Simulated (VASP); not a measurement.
# Ni5C2 in VASP: further runs

Aim: see how the results for Ni5C2 move with the level of theory and the settings. Levels: LDA, PBE, PBE+D3(BJ), PBE+D4, PBE+TS. Tasks: single point.

Program: VASP 6.6.1. These are calculated values, not measurements. Logs are shortened: lines on timing, memory, paths and dates and some standing lists are left out, and cuts for length are marked.

### 1 The slab as given

The cell holds a slab with vacuum, 7 atoms: a = 2.492 Å, b = 2.492 Å, c = 24.136 Å, α = 90.00°, β = 90.00°, γ = 120.00°.

The cell was built by a generator and needn't be a form met in nature.

### 2 Single point, LDA, collinear spin, ferromagnetic start

INCAR

```
PREC     = Accurate       # precision mode
ENCUT    = 520            # plane-wave cutoff, eV
EDIFF    = 1E-6           # SCF threshold, eV
ISMEAR   = -1             # smearing method
SIGMA    = 0.05           # smearing width, eV
LREAL    = F              # projectors in reciprocal space
LASPH    = T              # aspherical terms in the spheres
NELM     = 150            # most SCF steps
ALGO     = Normal         # electronic algorithm
ISIF     = 2              # what is computed and relaxed
LWAVE    = F              # write WAVECAR
LCHARG   = T              # write CHGCAR
ISPIN    = 2              # spin polarisation
MAGMOM   = 1 1 1 1 1 0 0  # initial moments
LORBIT   = 11             # projections on sites
LMAXMIX  = 4              # l up to which the mixer works
LELF     = T              # ELF
LVHAR    = T            
LVACPOTAV= T
```

KPOINTS

```
regular mesh
0
Gamma
  12 12 1
```

POSCAR

```
Ni5C2
1.0
    2.4920000000      0.0000000000      0.0000000000
   -1.2460000000      2.1581353062      0.0000000000
    0.0000000000      0.0000000000     24.1360000000
Ni C
5 2
Direct
    0.0000000000      0.0000000000      0.2693072589
    0.3333333333      0.6666666667      0.3535797149
    0.6666666667      0.3333333333      0.4378521710
    0.0000000000      0.0000000000      0.5221246271
    0.3333333333      0.6666666667      0.6063970832
    0.3333333333      0.6666666667      0.7306927411
    0.6666666667      0.3333333333      0.7306927411
```

Potentials or basis: VASP PAW LDA potentials, release 64 (Ni, C).

Launch:

```
cat potpaw_LDA.64/Ni/POTCAR potpaw_LDA.64/C/POTCAR > POTCAR
mpirun -np 1 vasp_std > vasp.out
```

OUTCAR:

```text
PREC = Accurate
   ENCUT = 520
   EDIFF = 1E-6
   ISMEAR = -1
   LREAL = F
   LASPH = T
   NELM = 150
   ISIF = 2
   ISPIN = 2
   LORBIT = 11

 ion  position               nearest neighbor table
   1  0.000  0.000  0.269-   2 2.49   2 2.49   2 2.49
   2  0.333  0.667  0.354-   1 2.49   1 2.49   1 2.49   3 2.49   3 2.49   3 2.49
   3  0.667  0.333  0.438-   2 2.49   4 2.49   2 2.49   4 2.49   4 2.49   2 2.49
   4  0.000  0.000  0.522-   3 2.49   5 2.49   3 2.49   5 2.49   3 2.49   5 2.49
   5  0.333  0.667  0.606-   4 2.49   4 2.49   4 2.49
   6  0.333  0.667  0.731-   7 1.44   7 1.44   7 1.44
   7  0.667  0.333  0.731-   6 1.44   6 1.44   6 1.44

  LATTYP: Found a hexagonal cell.
 ALAT       =     2.4920000000
 C/A-ratio  =     9.6853932584

  Lattice vectors:

 A1 = (   2.4920000000,   0.0000000000,   0.0000000000)
 A2 = (  -1.2460000000,   2.1581353062,   0.0000000000)
 A3 = (   0.0000000000,   0.0000000000,  24.1360000000)

Analysis of symmetry for initial positions (statically):
=====================================================================
 Subroutine PRICEL returns:
 Original cell was already a primitive cell.

 Routine SETGRP: Setting up the symmetry group for a
 hexagonal supercell.

 Subroutine GETGRP returns: Found  6 space group operations
 (whereof  6 operations were pure point group operations)
 out of a pool of 24 trial point group operations.

The static configuration has the point symmetry C_3v.

Analysis of symmetry for dynamics (positions and initial velocities):
=====================================================================
 Subroutine PRICEL returns:
 Original cell was already a primitive cell.

 Routine SETGRP: Setting up the symmetry group for a
 hexagonal supercell.

 Subroutine GETGRP returns: Found  6 space group operations
 (whereof  6 operations were pure point group operations)
 out of a pool of 24 trial point group operations.

The dynamic configuration has the point symmetry C_3v.

Analysis of structural, dynamic, and magnetic symmetry:
=====================================================================
 Subroutine PRICEL returns:
 Original cell was already a primitive cell.

 Routine SETGRP: Setting up the symmetry group for a
 hexagonal supercell.

 Subroutine GETGRP returns: Found  6 space group operations
 (whereof  6 operations were pure point group operations)
 out of a pool of 24 trial point group operations.

The overall configuration has the point symmetry C_3v.

 Subroutine INISYM returns: Found  6 space group operations
 (whereof  6 operations are pure point group operations),
 and found     1 'primitive' translations

----------------------------------------------------------------------------------------

                                     Primitive cell

  volume of cell :     129.8052

  direct lattice vectors                    reciprocal lattice vectors
     2.492000000  0.000000000  0.000000000     0.401284109  0.231681488  0.000000000
    -1.246000000  2.158135306  0.000000000     0.000000000  0.463362977  0.000000000
     0.000000000  0.000000000 24.136000000     0.000000000  0.000000000  0.041431886

  length of vectors
     2.492000000  2.492000000 24.136000000     0.463362977  0.463362977  0.041431886

  position of ions in fractional coordinates (direct lattice)
     0.000000000  0.000000000  0.269307259
     0.333333333  0.666666667  0.353579715
     0.666666667  0.333333333  0.437852171
     0.000000000  0.000000000  0.522124627
     0.333333333  0.666666667  0.606397083
     0.333333333  0.666666667  0.730692741
     0.666666667  0.333333333  0.730692741

  ion indices of the primitive-cell ions
   primitive index   ion index
                 1           1
                 2           2
                 3           3
                 4           4
                 5           5
                 6           6
                 7           7

[... 45 lines left out ...]
  0.333333  0.250000  0.000000     12.000000
  0.333333  0.333333  0.000000      2.000000
   k-points           NKPTS =     19   k-points in BZ     NKDIM =     19   number of bands    NBANDS=     37
   number of dos      NEDOS =    301   number of ions     NIONS =      7
   total plane-waves  NPLWV =  72000
   dimension x,y,z NGX =    20 NGY =   20 NGZ =  180
   dimension x,y,z NGXF=    40 NGYF=   40 NGZF=  360
   ions per type =               5   2
   NGX,Y,Z   is equivalent  to a cutoff of  13.34, 13.34, 12.40 a.u.
   NGXF,Y,Z  is equivalent  to a cutoff of  26.68, 26.68, 24.80 a.u.
 SYSTEM =  unknown system
   PREC   = accura    normal or accurate (medium, high low for compatibility)
   ISTART =      0    job   : 0-new  1-cont  2-samecut
   ICHARG =      2    charge: 1-file 2-atom 10-const
   ISPIN  =      2    spin polarized calculation?
   LNONCOLLINEAR =      F non collinear calculations
   LSORBIT =      F    spin-orbit coupling
   LASPH  =      T    aspherical Exc in radial PAW
[... 17 lines left out ...]
   ISMEAR =    -1;   SIGMA  =   0.05  broadening in eV -4-tet -1-fermi 0-gaus
   EFERMI_NEDOS =   21; number of points for ismear=-14 and -15
   IALGO  =     38    algorithm
   IMIX   =      4    mixing-type and parameters
     AMIX     =   0.40;   BMIX     =  1.00
     AMIX_MAG =   1.60;   BMIX_MAG =  1.00
  volume/ion in A,a.u.               =      18.54       125.14
  Fermi-wavevector in a.u.,A,eV,Ry     =   1.251565  2.365115 21.312378  1.566416
  Thomas-Fermi vector in A             =   2.385507
   LORBIT       =     11    0 simple, 1 ext, 2 COOP (PROOUT), +10 PAW based schemes
   GGA     = CA    functional components
   LHFCALC =     F    Hartree Fock is set to
   AEXX    =    0.0000 exact exchange contribution
   IVDW    =     0    specifies the selected vdW correction
   LEPSILON=     F    determine dielectric tensor
   LRPA    =     F    only Hartree local field effects (RPA)
 spin polarized calculation
  energy-cutoff  :      520.00
  volume of cell :      129.81
 maximum number of plane-waves:      3531
 NGX is ok and might be reduce to    20
   NGX =  9   NGY =  9   NGZ = 89

 number of electron      58.0000015 magnetization       3.2071682

 Free energy of the ion-electron system (eV)
  ---------------------------------------------------
  ext. energy  EPLUGINS =         0.00000000
  ---------------------------------------------------
  free energy    TOTEN  =       -51.18425379 eV

  energy without entropy =      -51.09789458  energy(sigma->0) =      -51.14107419

 E-fermi :   2.1991     XC(G=0):  -7.8591

 val. band max:        2.1927207740   @ k =   0.1667   0.1667   0.0000
 cond. band min:       2.2035900172   @ k =   0.2500   0.0000   0.0000
 fundamental gap:      0.0108692432
 Fermi energy:         2.1991496327

 spin component 1

 k-point     1 :       0.0000    0.0000    0.0000
  band No.  band energies     occupation
      1     -16.9689      1.00000
      2      -6.4464      1.00000
      3      -5.7898      1.00000
      4      -5.3150      1.00000
      5      -4.0890      1.00000
      6      -2.9315      1.00000
[... 749 lines left out ...]
     36       8.0736      0.00000
     37       9.1676      0.00000
 Fermi energy:         2.1991496327

 spin component 2

 k-point     1 :       0.0000    0.0000    0.0000
  band No.  band energies     occupation
      1     -16.9651      1.00000
      2      -6.4019      1.00000
      3      -5.7671      1.00000
      4      -5.2784      1.00000
      5      -4.0156      1.00000
      6      -2.7389      1.00000
[... 749 lines left out ...]
     36       8.3222      0.00000
     37       9.4296      0.00000

------------------------ aborting loop because EDIFF is reached ----------------------------------------

  FORCE on cell =-STRESS in cart. coord.  units (eV):
  Direction    XX          YY          ZZ          XY          YZ          ZX
  --------------------------------------------------------------------------------------
  -------------------------------------------------------------------------------------
  Total       -9.7622003     -9.7622003     -5.6751434      0.0000000     -0.0000000      0.0000000
  in kB     -120.4942418   -120.4942418    -70.0479475      0.0000000     -0.0000000      0.0000000
  external PRESSURE =    -103.6788103 kB  Pullay stress =       0.0000000 kB

 VOLUME and BASIS-vectors are now :
 -----------------------------------------------------------------------------
  energy-cutoff  :      520.00
  volume of cell :      129.81
      direct lattice vectors                 reciprocal lattice vectors
     2.492000000  0.000000000  0.000000000     0.401284109  0.231681488  0.000000000
    -1.246000000  2.158135306  0.000000000     0.000000000  0.463362977  0.000000000
     0.000000000  0.000000000 24.136000000     0.000000000  0.000000000  0.041431886

 POSITION                                       TOTAL-FORCE (eV/Angst)
 -----------------------------------------------------------------------------------
      0.00000      0.00000      6.50000         0.000000      0.000000      0.729027
     -0.00000      1.43876      8.53400        -0.000000      0.000000     -0.121101
      1.24600      0.71938     10.56800         0.000000     -0.000000      0.008819
      0.00000      0.00000     12.60200         0.000000      0.000000      0.107821
     -0.00000      1.43876     14.63600        -0.000000     -0.000000     -0.652939
     -0.00000      1.43876     17.63600         0.000000      0.000000     -0.081384
      1.24600      0.71938     17.63600         0.000000      0.000000      0.009757
 -----------------------------------------------------------------------------------
    total drift:                                0.000000     -0.000000      0.001510

  FREE ENERGIE OF THE ION-ELECTRON SYSTEM (eV)
  ---------------------------------------------------
  free  energy   TOTEN  =       -51.1842537862 eV

  energy  without entropy=      -51.0978945842  energy(sigma->0) =      -51.14107419

 total charge

# of ion       s       p       d       tot
------------------------------------------
    1        0.489   0.375   8.313   9.177
    2        0.492   0.489   8.321   9.302
    3        0.499   0.492   8.319   9.310
    4        0.492   0.489   8.321   9.302
    5        0.488   0.380   8.325   9.192
    6        0.846   1.758   0.000   2.604
    7        0.847   1.755   0.000   2.601
--------------------------------------------------
tot          4.152   5.737  41.599  51.489

 magnetization (x)

# of ion       s       p       d       tot
------------------------------------------
    1       -0.003  -0.016   0.659   0.640
    2       -0.006  -0.019   0.689   0.664
    3       -0.004  -0.018   0.659   0.637
    4       -0.006  -0.018   0.689   0.665
    5       -0.002  -0.016   0.645   0.627
    6       -0.000  -0.001   0.000  -0.001
    7        0.000   0.005   0.000   0.005
--------------------------------------------------
tot         -0.020  -0.083   3.340   3.237
```

Wall time 5 min (1 thread of Intel Xeon 6975P-C (Granite Rapids), shared host); peak memory 0.3 GiB.

What came out:

* Free energy: -51.1843 eV
* Largest force: 0.729 eV/Å
* Band gap on the k mesh: none (metal or under the smearing width)
* Net moment: 3.21 μB per cell
* Site moments: Ni +0.64, +0.66, +0.67, +0.63; C -0.00, +0.01 μB
* Valence electrons inside the program's atomic spheres: Ni 9.18, 9.30, 9.31, 9.19; C 2.60

Forces in eV/Å, atoms in the order of the input:
```
Ni   0.000  0.000  0.729
Ni   0.000  0.000 -0.121
Ni   0.000  0.000  0.009
Ni   0.000  0.000  0.108
Ni   0.000  0.000 -0.653
C    0.000  0.000 -0.081
C    0.000  0.000  0.010
```

[end of part 1 of 2]
